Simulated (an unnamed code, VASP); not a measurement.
# Al2P2H (AlP(100) slab, H on both faces) in two plane-wave programs

One calculation is typed for both programs; each brings its own data sets. How far apart do they land? Of the first pair: The structure shown is the start of the unnamed-code relaxation below; VASP solves that cell, so the two are compared at the walk's first step.

Calculated with the unnamed code; plane waves, with VASP 6.6.1 beside it; PBE.

### Step 1. The structure

The cell holds 180 atoms: 72 Al, 72 P and 36 H. Its edges and angles: a = 11.589 Å, b = 11.589 Å, c = 32.218 Å, α = 90.0°, β = 90.0°, γ = 90.0°. It derives from AlP (zinc-blende). As first built, before any earlier steps moved the atoms or strained the cell (in the runner's words): zinc-blende AlP (a = 5.463 A), (100) slab of 16 atomic planes, 3 x 3 surface cells, H on the broken bonds of both faces; displaced by a Gaussian of 0.02 A. Vacuum lies along c.

### Step 2. The unnamed code: relaxation, PBE

The unnamed code runs on its default PAW (the set named soft_2) files.

The two programs are compared at the cell with which this relaxation starts, whose forces are those of its first step.

The input, input.yaml:

```yaml
crystal:
  lattice:
    - [11.58877, 0.0, 0.0]
    - [0.0, 11.58877, 0.0]
    - [0.0, 0.0, 32.2183]
  atoms:
    - { symbol: Al, position: [0.26542, 0.16781, 0.22229] }
    - { symbol: P, position: [0.26796, 0.33433, 0.18208] }
    - { symbol: Al, position: [0.10083, 0.33669, 0.30787] }
    - { symbol: P, position: [0.10318, 0.16805, 0.26549] }
    - { symbol: Al, position: [0.26675, 0.16846, 0.39175] }
    - { symbol: P, position: [0.26358, 0.33514, 0.35036] }
    - { symbol: Al, position: [0.10008, 0.33338, 0.47782] }
    - { symbol: P, position: [0.09837, 0.16726, 0.43467] }
    - { symbol: Al, position: [0.26592, 0.16661, 0.56136] }
    - { symbol: P, position: [0.26851, 0.33673, 0.51981] }
    - { symbol: Al, position: [0.10175, 0.00063, 0.64809] }
    - { symbol: P, position: [0.10453, 0.17098, 0.60474] }
    - { symbol: Al, position: [0.26701, 0.16857, 0.73157] }
    - { symbol: P, position: [0.26378, 0.33364, 0.68868] }
    - { symbol: Al, position: [0.10155, 0.33348, 0.81537] }
    - { symbol: P, position: [0.10161, 0.16929, 0.77471] }
    - { symbol: Al, position: [0.26747, 0.49892, 0.22287] }
    - { symbol: P, position: [0.26664, 0.66512, 0.17953] }
    - { symbol: Al, position: [0.10172, 0.66554, 0.30835] }
    - { symbol: P, position: [0.10191, 0.50246, 0.26533] }
    - { symbol: Al, position: [0.26679, 0.50036, 0.39263] }
    - { symbol: P, position: [0.26701, 0.66792, 0.35097] }
    - { symbol: Al, position: [0.10104, 0.66688, 0.4784] }
    - { symbol: P, position: [0.09711, 0.50277, 0.43418] }
    - { symbol: Al, position: [0.26736, 0.50175, 0.56153] }
    - { symbol: P, position: [0.26953, 0.6659, 0.51994] }
    - { symbol: Al, position: [0.10031, 0.33537, 0.64669] }
    - { symbol: P, position: [0.10022, 0.4969, 0.60501] }
    - { symbol: Al, position: [0.26509, 0.50005, 0.73139] }
    - { symbol: P, position: [0.26338, 0.66915, 0.68925] }
[... 144 atom lines left out ...]
    - { symbol: H, position: [0.87719, 0.6642, 0.84473] }
    - { symbol: H, position: [0.6529, 0.66552, 0.84451] }
    - { symbol: H, position: [0.83214, 0.00095, 0.15397] }
    - { symbol: H, position: [0.03254, 0.99964, 0.15638] }
    - { symbol: H, position: [0.88067, 0.99771, 0.84486] }
    - { symbol: H, position: [0.6542, 0.99869, 0.84457] }
kpoints:
  mp_grid: { grid: [1, 1, 1] }
hamiltonian:
  xc: pbe
scf:
  occupations: { method: gaussian, width: 0.05 }
output:
  forces: true
relax:
  f_tol: 0.05
  max_steps: 69
```

Command:

```console
> dft run input.yaml --threads 4 --pin off --max-ram 8192MiB --backend cpu --events-out ev --progress --plain --runs-dir out
```

Numbers of over 12 decimals in the logs are rounded to 6 here.

The log of the run:

```text
Engine: dft, aarch64-unknown-linux-gnu
Pseudopotentials: kind: paw
Pseudopotential: Al, paw, valence charge 3, recommended cutoff 420 eV (normal), Al.paw
Pseudopotential: P, paw, valence charge 5, recommended cutoff 420 eV (normal), P.paw
Pseudopotential: H, paw, valence charge 1, recommended cutoff 420 eV (normal), H.paw
Functional definition: PBE
  parameter kappa = 0.804
  parameter beta = 0.066725
  exchange = pbe_x(kappa = kappa, mu = beta*pi^2/3)
  correlation = pbe_c(beta = beta)
Crystal: 180 atoms, lattice volume = 4326.904 Å³
Basis set: ecut = 420 eV, 84659 PW (Γ), exchange–correlation on 160×160×432 points (8 copies of the dense FFT grid, shifted against one another)
Bands: 486, of which v1, the nominal top of the filled ones, is band 306 counted from 1 (305 counted from 0)
Symmetry: 1 space group operations
Space group: P1 (ITA 1), of the structure as read, at distance tolerance 1.6e-4 Å
k-points: 1
Non-local potential: Al, projectors of the file, l = 0: 2, l = 1: 2, l = 2: 1
Non-local potential: P, projectors of the file, l = 0: 2, l = 1: 2, l = 2: 2
Non-local potential: H, projectors of the file, l = 0: 2, l = 1: 1
PAW form: soft (Blöchl's): semilocal exchange-correlation on the pseudo side does not see the compensation charge
PAW one-centre angular grid: Al, 110 points (default); XC on 64 Gauss nodes
PAW one-centre angular grid: P, 110 points (default); XC on 64 Gauss nodes
PAW one-centre angular grid: H, 110 points (default); XC on 64 Gauss nodes
Initial density: superposition of atomic densities (neutral atoms: chi_scale 0, normalization atom), corrected by the library's trained network
Initial wavefunctions: pseudopotential atomic-orbital guess
Functional: x = pbe(κ = 0.804, μ = 0.219515), c = pbe(β = 0.066725)
SCF iter   1: F=—  HF=-93738.280167 eV  |F-HF|=—  |Δ(HF+E_count)|=         —  Δρ=7.11e-3  dr2=8.94e1  ethr=1.77e-3  ⟨swp⟩=8.0  Hψ=2818  notcnv=0  defer=109
preconditioner: auto → Resta (q_TF=auto, 1.969 Å⁻¹)  ε∞=3.6  [insulator: Δε(μ)=0.650 eV  Ē_g=8.621 eV  σ=0.050 eV  W_gap=1.00  n_scr=552 (ndim 8)  ℏωp=14.0 eV  f_vac=0.244  D(μ)=0.00/eV (n_scr^D=0)  ε∞_Penn≈3.6  vacuum switching on, ρ_ref=5.4e-3 e/Å³]
SCF iter   2: F=—  HF=-93789.368995 eV  |F-HF|=—  |Δ(HF+E_count)|=    5.11e1  Δρ=3.67e-2  dr2=5.29e3  ethr=1.77e-3  ⟨swp⟩=3.0  Hψ=688  notcnv=0  defer=163  recentre
preconditioner: auto → LDOS  [metal: Δε(μ)=0.025 eV  Ē_g=8.456 eV  σ=0.050 eV  W_gap=0.28  n_scr=552 (ndim 8)  ℏωp=14.0 eV  f_vac=0.245  D(μ)=92.55/eV (n_scr^D=552)  β→1.0]
SCF iter   3: F=—  HF=-93736.859996 eV  |F-HF|=—  |Δ(HF+E_count)|=    5.25e1  Δρ=6.27e-3  dr2=8.30e1  ethr=1.77e-3  ⟨swp⟩=3.0  Hψ=635  notcnv=0  defer=118
SCF iter   4: F=—  HF=-93735.023336 eV  |F-HF|=—  |Δ(HF+E_count)|=    1.84e0  Δρ=3.08e-3  dr2=2.22e1  ethr=1.77e-3  ⟨swp⟩=1.0  Hψ=559  notcnv=0  defer=119
SCF iter   5: F=—  HF=-93735.519189 eV  |F-HF|=—  |Δ(HF+E_count)|=   4.96e-1  Δρ=7.57e-3  dr2=2.23e1  ethr=1.77e-3  ⟨swp⟩=1.0  Hψ=559  notcnv=0  defer=134
SCF iter   6: F=—  HF=-93734.046460 eV  |F-HF|=—  |Δ(HF+E_count)|=    1.47e0  Δρ=6.00e-3  dr2=1.67e1  ethr=1.77e-3  ⟨swp⟩=2.0  Hψ=328  notcnv=0  defer=134
SCF iter   7: F=—  HF=-93735.696476 eV  |F-HF|=—  |Δ(HF+E_count)|=    1.65e0  Δρ=5.87e-3  dr2=4.26e1  ethr=1.77e-3  ⟨swp⟩=2.0  Hψ=581  notcnv=0  defer=123  recentre
SCF iter   8: F=—  HF=-93734.493199 eV  |F-HF|=—  |Δ(HF+E_count)|=    1.20e0  Δρ=4.06e-3  dr2=1.89e1  ethr=1.77e-3  ⟨swp⟩=1.0  Hψ=325  notcnv=0  defer=123
SCF iter   9: F=—  HF=-93734.355893 eV  |F-HF|=—  |Δ(HF+E_count)|=   1.37e-1  Δρ=5.88e-3  dr2=2.01e1  ethr=1.77e-3  ⟨swp⟩=1.0  Hψ=559  notcnv=0  defer=129
SCF iter  10: F=—  HF=-93734.396062 eV  |F-HF|=—  |Δ(HF+E_count)|=   4.02e-2  Δρ=4.17e-3  dr2=1.75e1  ethr=1.77e-3  ⟨swp⟩=1.0  Hψ=317  notcnv=0  defer=129
SCF iter  11: F=—  HF=-93734.170736 eV  |F-HF|=—  |Δ(HF+E_count)|=   2.25e-1  Δρ=4.28e-3  dr2=1.28e1  ethr=1.77e-3  ⟨swp⟩=1.0  Hψ=559  notcnv=0  defer=143
SCF iter  12: F=—  HF=-93734.135860 eV  |F-HF|=—  |Δ(HF+E_count)|=   3.49e-2  Δρ=4.21e-3  dr2=1.06e1  ethr=1.77e-3  ⟨swp⟩=1.0  Hψ=317  notcnv=0  defer=143
SCF iter  13: F=—  HF=-93733.931477 eV  |F-HF|=—  |Δ(HF+E_count)|=   2.04e-1  Δρ=2.54e-3  dr2=1.97e0  ethr=1.74e-3  ⟨swp⟩=1.0  Hψ=317  notcnv=0  defer=144
SCF iter  14: F=—  HF=-93734.214597 eV  |F-HF|=—  |Δ(HF+E_count)|=   2.83e-1  Δρ=4.14e-3  dr2=1.65e1  ethr=3.21e-4  ⟨swp⟩=1.0  Hψ=559  notcnv=0  defer=161  recentre
SCF iter  15: F=—  HF=-93733.981816 eV  |F-HF|=—  |Δ(HF+E_count)|=   2.33e-1  Δρ=3.37e-3  dr2=1.18e1  ethr=3.21e-4  ⟨swp⟩=1.0  Hψ=325  notcnv=0  defer=161
SCF iter  16: F=—  HF=-93733.996484 eV  |F-HF|=—  |Δ(HF+E_count)|=   1.47e-2  Δρ=3.68e-3  dr2=8.06e0  ethr=3.21e-4  ⟨swp⟩=2.0  Hψ=327  notcnv=0  defer=161
SCF iter  17: F=—  HF=-93733.904203 eV  |F-HF|=—  |Δ(HF+E_count)|=   9.23e-2  Δρ=1.39e-3  dr2=5.91e-1  ethr=3.21e-4  ⟨swp⟩=1.0  Hψ=559  notcnv=0  defer=161
[...]
- { symbol: P, position: [0.604886, 0.668991, 0.519596] }
    - { symbol: Al, position: [0.436972, 0.335680, 0.646232] }
    - { symbol: P, position: [0.437268, 0.503274, 0.604262] }
    - { symbol: Al, position: [0.607591, 0.503217, 0.732075] }
    - { symbol: P, position: [0.606272, 0.668892, 0.689081] }
    - { symbol: Al, position: [0.414598, 0.669228, 0.819279] }
    - { symbol: P, position: [0.437590, 0.510103, 0.771835] }
    - { symbol: Al, position: [0.606458, 0.835330, 0.225793] }
    - { symbol: P, position: [0.594187, 0.0033935, 0.183927] }
    - { symbol: Al, position: [0.436751, 1.004936, 0.307276] }
    - { symbol: P, position: [0.438802, 0.835730, 0.265385] }
    - { symbol: Al, position: [0.602793, 0.835485, 0.391612] }
    - { symbol: P, position: [0.603198, 0.00300058, 0.348937] }
    - { symbol: Al, position: [0.437126, 1.001688, 0.477543] }
    - { symbol: P, position: [0.436993, 0.835328, 0.434289] }
    - { symbol: Al, position: [0.605877, 0.835048, 0.562873] }
    - { symbol: P, position: [0.604726, 1.001428, 0.519613] }
    - { symbol: Al, position: [0.437404, 0.668977, 0.647592] }
    - { symbol: P, position: [0.437236, 0.834670, 0.604287] }
    - { symbol: Al, position: [0.607561, 0.834697, 0.732019] }
    - { symbol: P, position: [0.604857, 0.999852, 0.687984] }
    - { symbol: Al, position: [0.437047, 1.001326, 0.804678] }
    - { symbol: P, position: [0.437687, 0.827626, 0.771594] }
    - { symbol: Al, position: [0.938049, 0.190649, 0.221850] }
    - { symbol: P, position: [0.926123, 0.335010, 0.171487] }
    - { symbol: Al, position: [0.770258, 0.335182, 0.307905] }
    - { symbol: P, position: [0.773348, 0.169215, 0.264598] }
    - { symbol: Al, position: [0.937403, 0.169237, 0.392036] }
    - { symbol: P, position: [0.937598, 0.335229, 0.349067] }
    - { symbol: Al, position: [0.770443, 0.335773, 0.476819] }
    - { symbol: P, position: [0.770418, 0.168859, 0.434022] }
    - { symbol: Al, position: [0.936891, 0.168778, 0.561665] }
    - { symbol: P, position: [0.937122, 0.335803, 0.518991] }
    - { symbol: Al, position: [0.774379, 0.00225575, 0.647865] }
    - { symbol: P, position: [0.772080, 0.168760, 0.604757] }
    - { symbol: Al, position: [0.937442, 0.168705, 0.737273] }
    - { symbol: P, position: [0.936430, 0.334113, 0.693115] }
    - { symbol: Al, position: [0.725081, 0.335194, 0.819293] }
    - { symbol: P, position: [0.760898, 0.168745, 0.778164] }
    - { symbol: Al, position: [0.938631, 0.479502, 0.221766] }
    - { symbol: P, position: [0.957257, 0.662970, 0.185421] }
    - { symbol: Al, position: [0.770434, 0.666488, 0.307794] }
    - { symbol: P, position: [0.774277, 0.501090, 0.264567] }
    - { symbol: Al, position: [0.937252, 0.501671, 0.391842] }
    - { symbol: P, position: [0.937478, 0.668510, 0.349072] }
    - { symbol: Al, position: [0.770237, 0.669016, 0.476555] }
    - { symbol: P, position: [0.770284, 0.502172, 0.433807] }
    - { symbol: Al, position: [0.937098, 0.502819, 0.561755] }
[...]
- { symbol: Al, position: [0.940285, 0.835097, 0.225383] }
    - { symbol: P, position: [0.927725, 0.0069257, 0.185302] }
    - { symbol: Al, position: [0.771050, 1.004269, 0.307987] }
    - { symbol: P, position: [0.773106, 0.835458, 0.265762] }
    - { symbol: Al, position: [0.937482, 0.835415, 0.391766] }
    - { symbol: P, position: [0.937983, 0.00249952, 0.349207] }
    - { symbol: Al, position: [0.770303, 1.001801, 0.476676] }
    - { symbol: P, position: [0.769988, 0.835510, 0.433485] }
    - { symbol: Al, position: [0.937123, 0.835121, 0.561828] }
    - { symbol: P, position: [0.936986, 0.00181613, 0.518906] }
    - { symbol: Al, position: [0.776309, 0.668947, 0.649283] }
    - { symbol: P, position: [0.773443, 0.834630, 0.605400] }
    - { symbol: Al, position: [0.938192, 0.838994, 0.738940] }
    - { symbol: P, position: [0.936491, 0.00301007, 0.693297] }
    - { symbol: Al, position: [0.721940, 0.00325599, 0.819768] }
    - { symbol: P, position: [0.764264, 0.839897, 0.778654] }
    - { symbol: H, position: [0.322403, 0.336271, 0.148270] }
    - { symbol: H, position: [0.093754, 0.331375, 0.053909] }
    - { symbol: H, position: [0.106662, 0.329570, 0.866273] }
    - { symbol: H, position: [0.969864, 0.158674, 0.924802] }
    - { symbol: H, position: [0.231959, 0.670379, 0.145904] }
    - { symbol: H, position: [0.402971, 0.666966, 0.168454] }
    - { symbol: H, position: [0.942237, 0.669265, 0.804715] }
    - { symbol: H, position: [0.098773, 0.668560, 0.866862] }
    - { symbol: H, position: [0.155891, 1.001676, 0.162160] }
    - { symbol: H, position: [0.333195, 0.00113967, 0.148875] }
    - { symbol: H, position: [0.937779, -0.021292, 0.820080] }
    - { symbol: H, position: [0.124661, 0.00993927, 0.868180] }
    - { symbol: H, position: [0.645955, 0.335415, 0.144145] }
    - { symbol: H, position: [0.470130, 0.335590, 0.167905] }
    - { symbol: H, position: [0.568545, 0.330531, 0.830162] }
    - { symbol: H, position: [0.306015, 0.330377, 0.830477] }
    - { symbol: H, position: [0.563674, 0.669147, 0.145813] }
    - { symbol: H, position: [0.737174, 0.667733, 0.167311] }
    - { symbol: H, position: [0.268607, 0.669010, 0.814500] }
    - { symbol: H, position: [0.437593, 0.669103, 0.868209] }
    - { symbol: H, position: [0.666245, 0.00290586, 0.148316] }
    - { symbol: H, position: [0.487530, 0.00194549, 0.162802] }
    - { symbol: H, position: [0.565040, 1.008166, 0.830432] }
    - { symbol: H, position: [0.309829, 0.00836162, 0.830765] }
[...]
- { symbol: H, position: [0.897906, 0.670417, 0.146854] }
    - { symbol: H, position: [0.069398, 0.665738, 0.168336] }
    - { symbol: H, position: [0.779998, 0.668905, 0.866386] }
    - { symbol: H, position: [0.592775, 0.668952, 0.816423] }
    - { symbol: H, position: [0.821969, 0.00121047, 0.163558] }
    - { symbol: H, position: [-0.00123698, 1.002173, 0.149422] }
    - { symbol: H, position: [0.936865, 1.009139, 0.841014] }
    - { symbol: H, position: [0.749791, 1.009362, 0.868024] }
```

Run time: 38 min. Hardware: 4 threads of Arm Neoverse V1, shared host; peak memory 5.2 GiB.

Reading the cycles: dr2 is the Hartree energy of the density residual (eV), the measure of convergence; HF is the Harris–Foulkes estimate of the energy, which meets the free energy F at convergence.

(Part 1 of 2 ends here.)

[Lines on the potential files, build, host, timing and source positions are cut from VASP's logs without a mark.]

[Logs are printed without paths, hosts, clocks, repeated set-up lines and the standing remarks that a program may print on its own settings, such as how far it seeks lower states.]

[Hosts, paths, dates, database ids (printed as entryN), source tags and the programs' standing remarks are cut or masked in the printed files.]

[VASP runs that did not converge can be left out without a line of their own.]
